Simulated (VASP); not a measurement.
A cell of CoPt (L1_0) near equilibrium:

```xyz
2
Lattice="2.6930 0.0000 0.0000 0.0000 2.6930 0.0000 0.0000 0.0000 3.7152" Properties=species:S:1:pos:R:3 pbc="T T T"
Co     0.0000     0.0000     0.0000
Pt     1.3465     1.3465     1.8576
```
Starting moments (μB, in the order of the record's atoms Co Pt): 1.9 0.4.

Computed with PBE GGA, VASP's PBE PAW potentials (set 64) (plane waves; VASP 6.6.1).

```
run               ΔE (meV/atom)   σxx   σyy   σzz  largest shear component, with its sign (GPa)  largest force (eV/Å)  moment (μB)
----------------  -------------  ----  ----  ----  --------------------------------------------  --------------------  -----------
as it is                    0.0  0.36  0.36  0.06                                          0.00                 0.000         2.28
after one change           41.3  2.99  2.99  2.54                                          0.00                 1.108         2.30
```
Stress is in GPa, positive when the cell is compressed.

Task: What was changed between the two runs?
(A) uniaxial strain of -0.5 % along z
(B) atom 2 (Pt) moved by -0.100 Å along x
(C) atom 2 (Pt) moved by 0.150 Å along z
(D) biaxial strain of -3.0 % in the xz plane

Result: C, atom 2 (Pt) moved by 0.150 Å along z

The compound is CoPt in the L1_0 structure. The spin order is the one that the start imposed; others were not tried in this run.
